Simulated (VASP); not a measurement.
```
CSi
1.0
    8.75833     0.00000     0.00000
    0.00000     8.75833     0.00000
    0.00000     0.00000     8.75833
Si C
31 31
Direct
  0.50000   0.00000   0.00000
  0.75000   0.25000   0.00000
  0.75000   0.00000   0.25000
  0.00000   0.00000   0.00000
  0.25000   0.25000   0.00000
  0.50000   0.50000   0.00000
  0.75000   0.75000   0.00000
  0.25000   0.00000   0.25000
  0.50028   0.25549   0.24733
  0.75262   0.49853   0.24981
  0.50000   0.00000   0.50000
  0.74492   0.25149   0.49526
  0.75000   0.00000   0.75000
  0.00000   0.50000   0.00000
  0.25000   0.75000   0.00000
  0.00000   0.25000   0.25000
  0.25496   0.49570   0.25378
  0.50335   0.75229   0.25007
  0.00000   0.00000   0.50000
  0.24450   0.25101   0.50220
  0.74581   0.74749   0.50173
  0.25000   0.00000   0.75000
  0.50267   0.24790   0.74653
  0.75117   0.49541   0.75555
  0.00000   0.75000   0.25000
  0.00000   0.50000   0.50000
  0.25185   0.74825   0.49740
  0.00000   0.25000   0.75000
  0.25178   0.50104   0.75452
  0.49865   0.74532   0.74511
  0.00000   0.75000   0.75000
  0.62500   0.12500   0.12500
  0.87500   0.37500   0.12500
  0.87500   0.12500   0.37500
  0.12500   0.12500   0.12500
  0.37500   0.37500   0.12500
  0.62500   0.62500   0.12500
  0.87500   0.87500   0.12500
  0.37500   0.12500   0.37500
  0.87500   0.62500   0.37500
  0.62500   0.12500   0.62500
  0.87500   0.37500   0.62500
  0.87500   0.12500   0.87500
  0.12500   0.62500   0.12500
  0.37500   0.87500   0.12500
  0.12500   0.37500   0.37500
  0.37400   0.62690   0.36971
  0.62500   0.87500   0.37500
  0.12500   0.12500   0.62500
  0.37341   0.37665   0.62191
  0.62331   0.62735   0.62905
  0.87500   0.87500   0.62500
  0.37500   0.12500   0.87500
  0.62500   0.37500   0.87500
  0.87500   0.62500   0.87500
  0.12500   0.87500   0.37500
  0.12500   0.62500   0.62500
  0.37500   0.87500   0.62500
  0.12500   0.37500   0.87500
  0.37500   0.62500   0.87500
  0.62500   0.87500   0.87500
  0.12500   0.87500   0.87500
```
Cell charge +1.

Level of theory: PBE GGA, VASP's PBE PAW potentials (set 64) (plane waves; VASP). Settings: PREC = Normal, LREAL = Auto, ISYM = 0, NELECT = 247.0, EDIFF = 1E-5, 400 eV cut-off, 1×1×1 Γ-centred mesh, Gaussian smearing of 0.050 eV, potentials Si C. Starting moments (MAGMOM): 62*0.0484. The cell's moment is fixed (NUPDOWN = 3).

The cell is charged, with a uniform compensating background. The supercell is sampled at Γ alone, which is coarse: total energies, pressure and levels can be off, energies of defects by several tenths of an eV.

Task: The ions are relaxed. Which structure does the run end with?

Result: 
```
CSi
1.0
    8.75833     0.00000     0.00000
    0.00000     8.75833     0.00000
    0.00000     0.00000     8.75833
Si C
31 31
Direct
  0.49943   0.99991   0.99997
  0.75048   0.24949   0.99828
  0.75034   0.99812   0.24954
  0.00031   0.99963   0.99959
  0.25043   0.24933   0.99977
  0.49985   0.50005   0.99910
  0.75061   0.74960   0.99973
  0.25031   0.99984   0.24925
  0.49969   0.24554   0.24577
  0.75432   0.50027   0.24551
  0.49974   0.99883   0.50009
  0.75419   0.24580   0.49985
  0.75054   0.99984   0.74941
  0.00004   0.50045   0.99995
  0.24954   0.75035   0.00092
  0.00177   0.24944   0.24953
  0.25055   0.50059   0.25257
  0.49939   0.74932   0.25262
  0.99987   0.00000   0.50046
  0.25059   0.25254   0.50060
  0.74730   0.74936   0.50061
  0.24953   0.00089   0.75030
  0.49937   0.25267   0.74932
  0.74722   0.50051   0.74927
  0.00018   0.74954   0.24937
  0.00094   0.50009   0.50001
  0.25077   0.74927   0.50250
  0.00005   0.24930   0.74949
  0.25073   0.50261   0.74911
  0.49732   0.74918   0.74929
  0.99906   0.75044   0.75026
  0.62736   0.12413   0.12419
  0.87578   0.37257   0.12418
  0.87572   0.12418   0.37251
  0.12605   0.12428   0.12406
  0.37782   0.37548   0.12649
  0.62435   0.62219   0.12636
  0.87570   0.87384   0.12417
  0.37771   0.12635   0.37565
  0.87339   0.62212   0.37558
  0.62440   0.12656   0.62204
  0.87340   0.37557   0.62210
  0.87562   0.12425   0.87384
  0.12429   0.62402   0.12428
  0.37586   0.87564   0.12431
  0.12550   0.37404   0.37415
  0.36311   0.63686   0.36489
  0.62578   0.87435   0.37414
  0.12415   0.12423   0.62412
  0.36303   0.36501   0.63689
  0.63488   0.63682   0.63690
  0.87560   0.87570   0.62406
  0.37588   0.12427   0.87563
  0.62590   0.37411   0.87454
  0.87564   0.62406   0.87557
  0.12457   0.87539   0.37496
  0.12371   0.62550   0.62538
  0.37441   0.87611   0.62551
  0.12456   0.37491   0.87524
  0.37447   0.62537   0.87629
  0.62497   0.87533   0.87522
  0.12520   0.87472   0.87467
```
Cell charge +1. The cell ends with 3.00 μB, on the first 30 sites 0.01 0.00 0.00 0.00 0.00 0.00 0.00 0.00 0.01 0.01 0.00 0.01 0.00 0.01 0.00 0.00 -0.01 -0.01 0.01 -0.01 -0.01 0.00 -0.01 -0.01 0.00 0.00 -0.01 0.00 -0.01 -0.01 μB.

Task: How much energy does the relaxation gain?

Result: The energy (σ→0) changes by -14.1 meV/atom, in 13 ionic steps.

The cell is a supercell with a defect, built from SiC (zinc blende): vac_Si-vac_C, charge +1.
